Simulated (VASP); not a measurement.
# AlBiTe3 (perovskite type (invented)) (Pm-3m) in VASP: single point with PBE

Aim: the single point of AlBiTe3 (perovskite type (invented)) with PBE.

Everything below comes from runs of VASP 6.6.1. Logs are shortened: lines on timing, memory, paths and dates and some standing lists are left out, and cuts for length are marked.

### 1 The cell of the first run

Symmetry: Pm-3m, No. 221, cubic system. Conventional cell: a = 5.490 Å, b = 5.490 Å, c = 5.490 Å, α = 90.00°, β = 90.00°, γ = 90.00°. Bi (site symmetry m-3m) has 12 Te at 3.88 Å and 8 Al at 4.75 Å within 5.1 Å. Within 3.6 Å of Al (site symmetry m-3m) lie 6 Te at 2.75 Å. Within 3.6 Å of Te (site symmetry 4/mmm) lie 2 Al at 2.75 Å.

### 2 Single point, PBE

Input file INCAR:

```
SYSTEM = AlBiTe3
PREC = Accurate
ENCUT = 520
EDIFF = 1E-6
ISMEAR = 0
SIGMA = 0.1
LREAL = .FALSE.
LASPH = .TRUE.
NELM = 60
ALGO = Normal
ISIF = 2
LWAVE = .FALSE.
LCHARG = .TRUE.
GGA = PE
LELF = .TRUE.
LVHAR = .TRUE.
NBANDS = 26
```

Input file KPOINTS:

```
regular mesh
0
G
  4 4 4
  0 0 0
```

Input file POSCAR:

```
AlBiTe3
1.0
    5.4900000000      0.0000000000      0.0000000000
    0.0000000000      5.4900000000      0.0000000000
    0.0000000000      0.0000000000      5.4900000000
Bi Al Te
1 1 3
Direct
    0.0000000000      0.0000000000      0.0000000000
    0.5000000000      0.5000000000      0.5000000000
    0.5000000000      0.5000000000      0.0000000000
    0.5000000000      0.0000000000      0.5000000000
    0.0000000000      0.5000000000      0.5000000000
```

Potentials or basis: VASP PAW PBE potentials, release 64 (Bi_d, Al, Te).

Run with:

```console
cat potpaw_PBE.64/Bi_d/POTCAR potpaw_PBE.64/Al/POTCAR potpaw_PBE.64/Te/POTCAR > POTCAR
mpirun -np 1 vasp_std > vasp.out
```

OUTCAR:

```text
SYSTEM = AlBiTe3
   PREC = Accurate
   ENCUT = 520
   EDIFF = 1E-6
   ISMEAR = 0
   LREAL = .FALSE.
   LASPH = .TRUE.
   NELM = 60
   ISIF = 2
   GGA = PE

 ion  position               nearest neighbor table
   1  0.000  0.000  0.000-
   2  0.500  0.500  0.500-   3 2.75   4 2.75   5 2.75   3 2.75   4 2.75   5 2.75
   3  0.500  0.500  0.000-   2 2.75   2 2.75
   4  0.500  0.000  0.500-   2 2.75   2 2.75
   5  0.000  0.500  0.500-   2 2.75   2 2.75

  LATTYP: Found a simple cubic cell.
 ALAT       =     5.4900000000

  Lattice vectors:

 A1 = (   5.4900000000,   0.0000000000,   0.0000000000)
 A2 = (   0.0000000000,   5.4900000000,   0.0000000000)
 A3 = (   0.0000000000,   0.0000000000,   5.4900000000)

Analysis of symmetry for initial positions (statically):
=====================================================================
 Subroutine PRICEL returns:
 Original cell was already a primitive cell.

 Routine SETGRP: Setting up the symmetry group for a
 simple cubic supercell.

 Subroutine GETGRP returns: Found 48 space group operations
 (whereof 48 operations were pure point group operations)
 out of a pool of 48 trial point group operations.

The static configuration has the point symmetry O_h .

Analysis of symmetry for dynamics (positions and initial velocities):
=====================================================================
 Subroutine PRICEL returns:
 Original cell was already a primitive cell.

 Routine SETGRP: Setting up the symmetry group for a
 simple cubic supercell.

 Subroutine GETGRP returns: Found 48 space group operations
 (whereof 48 operations were pure point group operations)
 out of a pool of 48 trial point group operations.

The dynamic configuration has the point symmetry O_h .

 Subroutine INISYM returns: Found 48 space group operations
 (whereof 48 operations are pure point group operations),
 and found     1 'primitive' translations

----------------------------------------------------------------------------------------

                                     Primitive cell

  volume of cell :     165.4691

  direct lattice vectors                    reciprocal lattice vectors
     5.490000000  0.000000000  0.000000000     0.182149362  0.000000000  0.000000000
     0.000000000  5.490000000  0.000000000     0.000000000  0.182149362  0.000000000
[... 76 lines left out ...]
   EDIFF  = 0.1E-05   stopping-criterion for ELM
   LREAL  =      F    real-space projection
   EDIFFG = 0.1E-04   stopping-criterion for IOM
   NSW    =      0    number of steps for IOM
   IBRION =     -1    ionic relax: 0-MD 1-quasi-New 2-CG
   NFREE  =      0    steps in history (QN), initial steepest desc. (CG)
   ISIF   =      2    stress and relaxation
   ISYM   =      2    0-nonsym 1-usesym 2-fastsym
   POTIM  = 0.5000    time-step for ionic-motion
   TEBEG  =    0.0;   TEEND  =   0.0 temperature during run
   PSTRESS=    0.0 pullay stress
   NELECT =      36.0000    total number of electrons
   NUPDOWN=      -1.0000    fix difference up-down
   EMIN   =  10.00;   EMAX   =-10.00  energy-range for DOS
   EFERMI =   0.00;   METHOD = LEGACY
   ISMEAR =     0;   SIGMA  =   0.10  broadening in eV -4-tet -1-fermi 0-gaus
   EFERMI_NEDOS =   21; number of points for ismear=-14 and -15
   IALGO  =     38    algorithm
   IMIX   =      4    mixing-type and parameters
     AMIX     =   0.40;   BMIX     =  1.00
     AMIX_MAG =   1.60;   BMIX_MAG =  1.00
  volume/ion in A,a.u.               =      33.09       223.33
  Fermi-wavevector in a.u.,A,eV,Ry     =   0.984623  1.860668 13.190610  0.969482
  Thomas-Fermi vector in A             =   2.115870
   LORBIT       =      0    0 simple, 1 ext, 2 COOP (PROOUT), +10 PAW based schemes
   GGA     = PE    functional components
   LHFCALC =     F    Hartree Fock is set to
   AEXX    =    0.0000 exact exchange contribution
   IVDW    =     0    specifies the selected vdW correction
   LEPSILON=     F    determine dielectric tensor
   LRPA    =     F    only Hartree local field effects (RPA)
 non-spin polarized calculation
 Gauss-broadening in eV      SIGMA  =   0.10
  energy-cutoff  :      520.00
  volume of cell :      165.47
 maximum number of plane-waves:      4492
 NGX is ok and might be reduce to    42
   NGX = 21   NGY = 21   NGZ = 21

 number of electron      35.9999991 magnetization

 Free energy of the ion-electron system (eV)
  ---------------------------------------------------
  ext. energy  EPLUGINS =         0.00000000
  ---------------------------------------------------
  free energy    TOTEN  =       -16.01607907 eV

  energy without entropy =      -15.99389488  energy(sigma->0) =      -16.00498698

 E-fermi :   5.1206     XC(G=0):  -9.0699

 val. band max:        5.0776745222   @ k =   0.5000   0.2500   0.2500
 cond. band min:       5.1924542109   @ k =   0.5000   0.2500   0.2500
 fundamental gap:      0.1147796887
 Fermi energy:         5.1206379117

 k-point     1 :       0.0000    0.0000    0.0000
  band No.  band energies     occupation
      1     -18.2442      2.00000
      2     -18.2442      2.00000
      3     -18.2418      2.00000
      4     -18.2418      2.00000
      5     -18.2418      2.00000
      6      -7.1635      2.00000
[... 279 lines left out ...]
     25      10.3469      0.00000
     26      10.7675      0.00000

------------------------ aborting loop because EDIFF is reached ----------------------------------------

  FORCE on cell =-STRESS in cart. coord.  units (eV):
  Direction    XX          YY          ZZ          XY          YZ          ZX
  --------------------------------------------------------------------------------------
  -------------------------------------------------------------------------------------
  Total       -3.2065048     -3.2065048     -3.2065048      0.0000000     -0.0000000      0.0000000
  in kB      -31.0474152    -31.0474152    -31.0474152      0.0000000     -0.0000000      0.0000000
  external PRESSURE =     -31.0474152 kB  Pullay stress =       0.0000000 kB

 VOLUME and BASIS-vectors are now :
 -----------------------------------------------------------------------------
  energy-cutoff  :      520.00
  volume of cell :      165.47
      direct lattice vectors                 reciprocal lattice vectors
     5.490000000  0.000000000  0.000000000     0.182149362  0.000000000  0.000000000
     0.000000000  5.490000000  0.000000000     0.000000000  0.182149362  0.000000000
     0.000000000  0.000000000  5.490000000     0.000000000  0.000000000  0.182149362

 POSITION                                       TOTAL-FORCE (eV/Angst)
 -----------------------------------------------------------------------------------
      0.00000      0.00000      0.00000         0.000000      0.000000      0.000000
      2.74500      2.74500      2.74500         0.000000      0.000000      0.000000
      2.74500      2.74500      0.00000         0.000000      0.000000      0.000000
      2.74500      0.00000      2.74500         0.000000      0.000000      0.000000
      0.00000      2.74500      2.74500         0.000000      0.000000      0.000000
 -----------------------------------------------------------------------------------
    total drift:                               -0.000000     -0.000000      0.000000

  FREE ENERGIE OF THE ION-ELECTRON SYSTEM (eV)
  ---------------------------------------------------
  free  energy   TOTEN  =       -16.0160790741 eV

  energy  without entropy=      -15.9938948838  energy(sigma->0) =      -16.00498698
```

It took 41 s on 1 thread of AMD EPYC 7R13 (Zen 3), shared host; peak memory 0.24 GiB.

What came out:

```
Free energy            : -16.0161 eV
Pressure               : -3.1 GPa
Band gap on the k mesh : zero (bands 18 and 19 overlap by 1.45 eV)
```

Caveat: spin-orbit coupling is left out, which moves the levels of the heavy elements.
